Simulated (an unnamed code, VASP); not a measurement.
# AlN (V_N-V_Al): VASP beside the unnamed code, part 3 of 3

Wanted: the spread between two codes on one cell, functional and k mesh. Of the first pair: The cell is taken from a series of runs on this material, whose earlier steps may have relaxed, scaled, displaced or heated it; both programs get it as it stands.

VASP 6.6.1 and the unnamed code.

So far. Step 6 (VASP: single point, PBEsol, pair 2): The run ends at a pressure of 6.78 GPa, with forces up to 0.53 eV/Å.

## 9. VASP: single point, r2SCAN, start cell

Level of this step: r2SCAN; plane waves and PAW (Al, N) (VASP).

The same cell, functional and mesh now go to VASP, with its own data sets.

INCAR reads:

```
SYSTEM = AlN
PREC = Accurate
ENCUT = 580
EDIFF = 1E-06
NELM = 120
ISMEAR = 0
SIGMA = 0.01
LREAL = Auto
ALGO = Normal
METAGGA = R2SCAN
LASPH = .TRUE.
NELECT = 206
NBANDS = 144
LORBIT = 11
LWAVE = .FALSE.
LCHARG = .FALSE.
ISIF = 2
ISYM = 0
GGA_COMPAT = .FALSE.
EFERMI = MIDGAP
LMIXTAU = .TRUE.
NCORE = 2
```

POSCAR reads:

```
AlN
1.0
    0.0000000000      6.5541898631      6.5541898631
    6.5541898631      0.0000000000      6.5541898631
    6.5541898631      6.5541898631      0.0000000000
Al N
26 26
Direct
    0.9958133651      0.0022982245      0.9968452241
    0.9998655822      0.0001818684      0.3279177206
    0.0000587411      0.0046867730      0.6607606875
    0.0004370487      0.3387912994      0.9947242145
    0.0005862662      0.3349453626      0.3373741906
    0.9961028746      0.3386893798      0.6685118362
    0.0053606930      0.6635318919      0.0018157851
    0.9953492345      0.6644735796      0.3347133736
    0.9943051696      0.6676777895      0.6663841133
    0.3383711101      0.9951456243      0.9977592196
    0.3346814093      0.0023150840      0.3267948510
    0.3388377582      0.9972648031      0.6681616022
    0.3333346372      0.3381456055      0.0010177459
    0.3395718688      0.3292685359      0.3318030978
    0.3298110896      0.6632828146      0.0057435779
    0.3277070919      0.6710715728      0.3357320349
    0.3393171462      0.6640808538      0.6627394218
    0.6675658001      0.0049565241      0.9942723661
    0.6614346076      0.9998079091      0.3388804790
    0.6699894406      0.0028447452      0.6604170905
    0.6640339372      0.3287510043      0.0050634023
    0.6658731424      0.3364481417      0.3369250886
    0.6678536313      0.3275841172      0.6663663384
    0.6686659361      0.6684923067      0.0027540398
    0.6660100014      0.6704230564      0.3361909017
    0.6718005722      0.6681146856      0.6653858968
    0.0850962532      0.0860873749      0.0853936202
    0.0853653940      0.0792143668      0.4135313527
    0.0834129025      0.0792360323      0.7479264566
    0.0804996515      0.4121186686      0.0880821295
    0.0785947632      0.4176236968      0.4222775137
    0.0856018839      0.4129418062      0.7550936276
    0.0838595633      0.7448025770      0.0888310397
    0.0875806182      0.7454779465      0.4136679066
    0.0861917356      0.7525259571      0.7434900578
    0.4188371191      0.0767699762      0.0861461160
    0.4232288899      0.0814482814      0.4137616634
    0.4108691625      0.0826758930      0.7545159056
    0.4105159533      0.4166825431      0.0855210959
    0.4137001760      0.4220389641      0.7458271124
    0.4176805307      0.7496278873      0.0883428024
    0.4193705946      0.7434263581      0.4182967777
    0.4141681210      0.7499621773      0.7562045964
    0.7463411348      0.0802894806      0.0841271784
    0.7443424133      0.0873199452      0.4153926812
    0.7552379628      0.0848683074      0.7482670021
    0.7525649398      0.4181936375      0.0858103765
    0.7441181293      0.4214636069      0.4171877161
    0.7526786839      0.4105210646      0.7498304295
    0.7560311196      0.7455903174      0.0817938618
    0.7485400335      0.7532390125      0.4204671451
    0.7485150877      0.7557750238      0.7504471342
```

KPOINTS reads:

```
Points of the shifted mesh
1
Reciprocal
 0.2500000000  0.2500000000  0.2500000000 1
```

Potentials, in the order of the species: Al and N (PBE family, release 64).

The run is started by

```
$ mpirun -np 8 vasp_std
```

Numbers of over 12 decimals in the logs are rounded to 6 here.

What it wrote:

```text
[banner, memory and clock lines left out]
running    8 mpi-ranks, on    1 nodes
[...]
[... a notice as in an earlier step ...]

 LDA part: xc-table for (None), standard interpolation
 POSCAR, INCAR and KPOINTS ok, starting setup
[...]
entering main loop
       N       E                     dE             d eps       ncg     rms          rms(c)
DAV:   1     0.781615350661E+03    0.78162E+03   -0.10410E+05   288   0.145E+03
DAV:   2    -0.501721247570E+03   -0.12833E+04   -0.12148E+04   352   0.285E+02
DAV:   3    -0.609620862821E+03   -0.10790E+03   -0.10669E+03   352   0.885E+01
DAV:   4    -0.611406094389E+03   -0.17852E+01   -0.17813E+01   336   0.121E+01
DAV:   5    -0.611441889916E+03   -0.35796E-01   -0.35772E-01   360   0.165E+00BRMIX: very serious problems
 the old and the new charge density differ
 old charge density:   208.00000 new  206.00000
    0.449E+01
DAV:   6    -0.515607838210E+03    0.95834E+02   -0.22918E+02   336   0.324E+01    0.222E+01
DAV:   7    -0.498465813684E+03    0.17142E+02   -0.46351E+01   368   0.149E+01    0.170E+01
DAV:   8    -0.497516977470E+03    0.94884E+00   -0.21913E+01   344   0.895E+00    0.104E+01
DAV:   9    -0.498464503948E+03   -0.94753E+00   -0.83854E+00   368   0.741E+00    0.919E+00
[...]
DAV:  22    -0.497744645973E+03    0.60958E-05   -0.36599E-05   336   0.207E-02    0.138E-02
DAV:  23    -0.497744652638E+03   -0.66642E-05   -0.10846E-05   320   0.114E-02    0.158E-02
DAV:  24    -0.497744652378E+03    0.25929E-06   -0.79628E-06   240   0.560E-03
   1 F= -.49774465E+03 E0= -.49774465E+03  d E =-.248715E-05
```

OUTCAR, selected parts (step 9):

```text
  Total      -21.3664437    -21.6658524    -16.4477101      4.6217292     -3.4615404     -4.0929741
  in kB      -60.7933080    -61.6452066    -46.7981814     13.1500689     -9.8490182    -11.6456178
  external PRESSURE =     -56.4122320 kB  Pullay stress =       0.0000000 kB

 POSITION                                       TOTAL-FORCE (eV/Angst)
 -----------------------------------------------------------------------------------
      6.54858     13.06026      6.54181         0.008695      0.935115      0.292887
      2.15043      8.70254      6.55450         0.274853      0.311425      0.448854
      4.36147      4.33114      0.03110        -0.668526      0.831400     -0.187314
      8.74011      6.52248      2.22337        -0.190197      2.290627     -0.692736
      4.40651      2.21506      2.19914        -1.227743     -0.652401     -0.893347
      6.60139     10.91020      8.74848        -1.596281      1.485505     -0.325142
      4.36082      0.04704      4.38405        -0.436566     -0.986770      0.016735
      6.54886      8.71748     10.87879         0.120684      0.100682      0.808310
      8.74370     10.88447     10.89295        -0.367849      1.558346      1.987721
     13.06188      8.75725      8.74012         2.179149     -0.650011     -0.058571
      2.15705      4.33544      2.20874         0.206844      0.383206     -0.993633
     10.91552      6.60007      8.75707         0.567823     -1.807599     -0.723496
      2.22294      2.19141      4.40101        -1.772111     -1.361760     -2.079630
      4.33279      4.40032      4.38371        -0.096148     -1.349992     -2.016567
[...]
-----------------------------------------------------------------------------------
    total drift:                                0.007957      0.009804     -0.012977

  FREE ENERGIE OF THE ION-ELECTRON SYSTEM (eV)
  ---------------------------------------------------
  free  energy   TOTEN  =      -497.7446523783 eV

  energy  without entropy=     -497.7446498911  energy(sigma->0) =     -497.74465113

[... 3 further parts left out ...]
[key lines of the parts left out:]
E-fermi :   5.5328
```

The run ends at a pressure of -5.64 GPa, with forces up to 3.1 eV/Å.

## 10. Differences

What differs besides the data sets and the points named for the pairs above, as far as they apply: VASP keeps PBE cores, the unnamed code makes them for the functional; fixed occupations in the unnamed code, narrow Gaussian smearing in VASP; the cutoff is 500 eV in the unnamed code and 580 eV in VASP (PREC = Accurate, projectors in real space). Total energies have different zeros and are not compared.

Forces on 9 of the 52 atoms, those with the largest forces and the largest differences (eV/Å; atoms numbered as in POSCAR):

```csv
atom,"unnamed code x, y, z","VASP x, y, z"
Al4,"-0.198, 2.280, -0.672","-0.190, 2.291, -0.693"
Al6,"-1.584, 1.489, -0.328","-1.596, 1.486, -0.325"
Al9,"-0.372, 1.563, 1.980","-0.368, 1.558, 1.988"
Al10,"2.172, -0.660, -0.044","2.179, -0.650, -0.059"
Al13,"-1.776, -1.366, -2.068","-1.772, -1.362, -2.080"
Al14,"-0.106, -1.345, -2.033","-0.096, -1.350, -2.017"
N32,"0.490, -2.124, -0.399","0.498, -2.136, -0.404"
N34,"0.471, -0.215, -0.968","0.485, -0.230, -0.985"
N37,"1.415, -0.545, -0.481","1.417, -0.539, -0.505"
```

The forces differ by 8.8 meV/Å r.m.s., which is 1.0 % of the r.m.s. force of 0.882 eV/Å (both taken over all components). The cell carries a charge of +2 e against a uniform background, so its pressure also hangs on how the neutralising background is counted, and in a defect's cell a gap may be the spacing between its levels.

## 11. Outcome

```json
{"r.m.s. force difference (single point, PBEsol, pair 1)": "5.6 meV/Å", "r.m.s. force difference (single point, PBEsol, pair 2)": "4.3 meV/Å", "r.m.s. force difference (single point, r2SCAN, start cell)": "1.0 % of the r.m.s. force"}
```

What this shows: The r.m.s. force difference is 5.6 meV/Å (single point, PBEsol, pair 1), within the 12 meV/Å picked in this series as the mark of a large difference. 3 further pairs of this series are not shown here. Such differences can come from data sets, numerical settings and the points named under the comparisons, not from the functional's error against experiment.

[Lines on the potential files, build, host, timing and source positions are cut from VASP's logs without a mark.]

[Logs are printed without paths, hosts, clocks, repeated set-up lines and the standing remarks that a program may print on its own settings, such as how far it seeks lower states.]

[Hosts, paths, dates, database ids (printed as entryN), source tags and the programs' standing remarks are cut or masked in the printed files.]

[VASP runs that did not converge can be left out without a line of their own.]
